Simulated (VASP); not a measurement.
Calculation: PBE GGA, VASP's PBE PAW potentials (set 64) (plane waves; VASP 6.6.1).

The input files of a VASP run:

INCAR:
```
! general
SYSTEM =ScAs
PREC   =Accurate
ENCUT  =400   ! plane-wave cut-off (eV)
LREAL  =F
LASPH  =T

! electronic loop
EDIFF  =1E-3   ! SCF stop (eV)
NELM   =100   ! most electronic steps
ALGO   =Normal
LMAXMIX=4

! smearing
ISMEAR =1   ! Methfessel-Paxton
SIGMA  =0.1

! functional
GGA    =PE

! ions
ISIF   =2   ! forces and stress, cell fixed

! output
LWAVE  =F
LCHARG =F
```

POSCAR:
```
ScAs
3.8765360
  0.0000000000   0.7071068088   0.7071068088
  0.7071068088   0.0000000000   0.7071068088
  0.7071068088   0.7071068088   0.0000000000
Sc As
1 1
direct
  0.0000000000   0.0000000000   0.0000000000
  0.5000000000   0.5000000000   0.5000000000
```

### KPOINTS
```
Automatic mesh
0
Gamma
10 10 10
0 0 0
```

POTCAR, in this order: Sc_sv As (PBE.64 set). Program: vasp_std.

Output of the run:

### OSZICAR
```
       N       E                     dE             d eps       ncg     rms          rms(c)
DAV:   1     0.105196476204E+03    0.10520E+03   -0.63056E+03  1128   0.107E+03
DAV:   2    -0.893150570961E+01   -0.11413E+03   -0.10984E+03  1144   0.366E+02
DAV:   3    -0.154295585868E+02   -0.64981E+01   -0.61474E+01  1812   0.778E+01
DAV:   4    -0.155814167930E+02   -0.15186E+00   -0.15144E+00  1616   0.937E+00
DAV:   5    -0.155833387918E+02   -0.19220E-02   -0.19189E-02  1472   0.102E+00    0.834E+00
DAV:   6    -0.136940404455E+02    0.18893E+01   -0.57750E+00  1840   0.296E+01    0.249E+00
DAV:   7    -0.136723932252E+02    0.21647E-01   -0.18219E-01  1928   0.405E+00    0.140E+00
DAV:   8    -0.136682526571E+02    0.41406E-02   -0.42601E-02  1704   0.260E+00    0.389E-01
DAV:   9    -0.136659361735E+02    0.23165E-02   -0.10309E-02  1812   0.139E+00    0.158E-01
DAV:  10    -0.136661593325E+02   -0.22316E-03   -0.67290E-04   900   0.483E-01
   1 F= -.13666159E+02 E0= -.13665895E+02  d E =-.793583E-03
```

### OUTCAR
```
------------------------ aborting loop because EDIFF is reached ----------------------------------------
  FORCE on cell =-STRESS in cart. coord.  units (eV):
  Direction    XX          YY          ZZ          XY          YZ          ZX
  --------------------------------------------------------------------------------------
  Total       -0.1015421     -0.1015421     -0.1015421     -0.0000000     -0.0000000      0.0000000
  in kB       -3.9494810     -3.9494810     -3.9494810     -0.0000000     -0.0000000      0.0000000
  external PRESSURE =      -3.9494810 kB  Pullay stress =       0.0000000 kB
  volume of cell :       41.19
      direct lattice vectors                 reciprocal lattice vectors
     0.000000000  2.741125000  2.741125000    -0.182406858  0.182406858  0.182406858
     2.741125000  0.000000000  2.741125000     0.182406858 -0.182406858  0.182406858
     2.741125000  2.741125000  0.000000000     0.182406858  0.182406858 -0.182406858
  FREE ENERGIE OF THE ION-ELECTRON SYSTEM (eV)
  ---------------------------------------------------
  free  energy   TOTEN  =       -13.6661593325 eV

  energy  without entropy=      -13.6653657499  energy(sigma->0) =      -13.66589480
```
(Selected blocks of OUTCAR.)

The structure comes from a computed database's ScAs entry (Fm-3m); how it stands against other phases isn't given here. The cell was not relaxed at this level. The run is one of a series of settings (EDIFF = 1E-3 against the base run), some of them coarse on purpose.
